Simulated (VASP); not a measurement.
Output of a VASP run:

### OSZICAR
```
       N       E                     dE             d eps       ncg     rms          rms(c)
DAV:   1     0.896860228592E+02    0.89686E+02   -0.59869E+03   960   0.103E+03
DAV:   2     0.150447982813E+01   -0.88182E+02   -0.83195E+02  1412   0.160E+02
DAV:   3    -0.547363315081E+01   -0.69781E+01   -0.69578E+01  1196   0.527E+01
DAV:   4    -0.556648549705E+01   -0.92852E-01   -0.92826E-01  1176   0.762E+00
DAV:   5    -0.556764020516E+01   -0.11547E-02   -0.11547E-02  1180   0.855E-01    0.159E+00
DAV:   6    -0.544762460713E+01    0.12002E+00   -0.16241E-01  1084   0.192E+00    0.122E+00
DAV:   7    -0.542260980937E+01    0.25015E-01   -0.13971E-01  1116   0.183E+00    0.593E-01
DAV:   8    -0.542596617413E+01   -0.33564E-02   -0.96407E-03  1084   0.640E-01    0.862E-02
DAV:   9    -0.542636083986E+01   -0.39467E-03   -0.91591E-04  1152   0.206E-01    0.761E-02
DAV:  10    -0.542645468096E+01   -0.93841E-04   -0.13466E-04  1104   0.806E-02    0.135E-02
DAV:  11    -0.542645228223E+01    0.23987E-05   -0.39520E-05  1140   0.322E-02    0.552E-03
DAV:  12    -0.542645273725E+01   -0.45502E-06   -0.38714E-06  1176   0.141E-02    0.246E-03
DAV:  13    -0.542645274842E+01   -0.11169E-07   -0.12057E-07   872   0.264E-03
   1 F= -.54264527E+01 E0= -.54264527E+01  d E =-.543688E-18
```

**OUTCAR**
```
------------------------ aborting loop because EDIFF is reached ----------------------------------------
  FORCE on cell =-STRESS in cart. coord.  units (eV):
  Direction    XX          YY          ZZ          XY          YZ          ZX
  --------------------------------------------------------------------------------------
  Total        0.2108738      0.5346251      0.5346251     -0.0000000      0.0000000      0.0000000
  in kB        3.5284030      8.9455067      8.9455067     -0.0000000      0.0000000      0.0000000
  external PRESSURE =       7.1398055 kB  Pullay stress =       0.0000000 kB
  volume of cell :       95.75
      direct lattice vectors                 reciprocal lattice vectors
     4.668784600  0.000000000  0.000000000     0.214188506  0.000000000  0.000000000
     0.000000000  4.528721062  0.000000000     0.000000000  0.220812893  0.000000000
     0.000000000  0.000000000  4.528721062     0.000000000  0.000000000  0.220812893
 POSITION                                       TOTAL-FORCE (eV/Angst)
 -----------------------------------------------------------------------------------
      0.00000      0.00000      0.00000         0.000000      0.000000      0.000000
      2.33439      2.26436      2.26436         0.000000      0.000000      0.000000
 -----------------------------------------------------------------------------------
    total drift:                               -0.000000      0.000000      0.000000
  FREE ENERGIE OF THE ION-ELECTRON SYSTEM (eV)
  ---------------------------------------------------
  free  energy   TOTEN  =        -5.4264527484 eV

  energy  without entropy=       -5.4264527484  energy(sigma->0) =       -5.42645275
```
(Selected blocks of OUTCAR.)

File POSCAR:
```
CsI
1
    4.6687845996     0.0000000000     0.0000000000
    0.0000000000     4.5287210616     0.0000000000
    0.0000000000     0.0000000000     4.5287210616
Cs I
1 1
Direct
  0.0000000000   0.0000000000   0.0000000000
  0.5000000000   0.5000000000   0.5000000000
```

### Question
Reconstruct the remaining input files.

### Answer
One answer among several that fit: the input of the run itself, PBE GGA, plane waves, VASP's PBE PAW potentials (set 64).

**KPOINTS**
```
Automatic mesh
0
Gamma
6 6 6
0 0 0
```

### INCAR
```
SYSTEM  =  CsI
PREC  =  Accurate; ENCUT  =  480; LREAL  =  F
LASPH  =  T
EDIFF  =  1E-7; NELM  =  100; ALGO  =  Normal
LMAXMIX  =  4
ISMEAR  =  0; SIGMA  =  0.05
GGA  =  PE
ISIF  =  2
LWAVE  =  F; LCHARG  =  F
```

POTCAR, in this order: Cs_sv I (PBE.64 set). Program: vasp_std.

The compound is CsI in the CsCl type structure. This cell was strained or had an atom moved on purpose.
